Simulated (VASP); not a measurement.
Level of theory: PBEsol GGA + U (Dudarev), VASP's PBE PAW potentials (set 64) (plane waves; VASP).

The input files of a VASP run:

**INCAR**
```
LDAUL=2 -1 -1
GGA=PS
ENCUT=300   ! plane-wave cut-off (eV)
LDAUJ=0 0 0
SYSTEM=NbTl3Se4
PREC=Accurate
ALGO=Normal   ! blocked Davidson
LASPH=.TRUE.   ! aspherical one-centre terms
SIGMA=0.01   ! width (eV)
LDAUTYPE=2   ! Dudarev
ISMEAR=0
NELM=100   ! most electronic steps
ISIF=2   ! forces and stress, cell fixed
LDAUU=6.0 0 0
LWAVE=.FALSE.
LCHARG=.FALSE.
LDAU=.TRUE.
LREAL=.FALSE.   ! projection in real space or not
LMAXMIX=4   ! l cut-off of mixed one-centre charges
EDIFF=1E-6   ! SCF stop (eV)
```

**POSCAR**
```
NbTl3Se4
6.8914060
 -0.5773502533   0.5773502533   0.5773502533
  0.5773502533  -0.5773502533   0.5773502533
  0.5773502533   0.5773502533  -0.5773502533
Nb Tl Se
1 3 4
direct
  0.0000000000   0.0000000000   0.0000000000
  0.5000000000   0.5000000000   0.0000000000
  0.0000000000   0.5000000000   0.5000000000
  0.5000000000   0.0000000000   0.5000000000
  0.6497000000   0.6497000000   0.6497000000
  0.3503000000   0.0000000000   0.0000000000
  0.0000000000   0.0000000000   0.3503000000
  0.0000000000   0.3503000000   0.0000000000
```

File KPOINTS:
```
Automatic mesh
0
G
  3 3 3
0 0 0
```

POTCAR, in this order: Nb_sv Tl_d Se (PBE.64 set). Program: vasp_std.

At this cut-off the stress carries a Pulay error, which pulls relaxed volumes low.

Q: Predict the energy per atom (σ→0), largest force.

A: 
```json
{
 "energy per atom (σ→0)": "-4.144 eV/atom",
 "largest_force": "0.392 eV/Å"
}
```

File OSZICAR:
```
...
DAV:   9    -0.331499158237E+02   -0.59330E-02   -0.50882E-02   515   0.103E+00    0.430E-01
DAV:  10    -0.331510368932E+02   -0.11211E-02   -0.80615E-03   496   0.385E-01    0.158E-01
DAV:  11    -0.331512358460E+02   -0.19895E-03   -0.13999E-03   515   0.172E-01    0.663E-02
DAV:  12    -0.331512242596E+02    0.11586E-04   -0.22176E-04   544   0.692E-02    0.206E-02
DAV:  13    -0.331512476084E+02   -0.23349E-04   -0.51785E-05   547   0.321E-02    0.114E-02
DAV:  14    -0.331512482712E+02   -0.66272E-06   -0.17970E-05   408   0.176E-02    0.414E-03
DAV:  15    -0.331512486966E+02   -0.42547E-06   -0.20610E-06   312   0.833E-03
   1 F= -.33151249E+02 E0= -.33151249E+02  d E =-.436593E-89
```

The structure comes from a computed database's NbTl3Se4 entry (I-43m); how it stands against other phases isn't given here. The cell was not relaxed at this level. The run is one of a series of settings (LDAU = .TRUE., LDAUJ = 0 0 0, LDAUL = 2 -1 -1, LDAUTYPE = 2, LDAUU = 6.0 0 0 against the base run), some of them coarse on purpose.
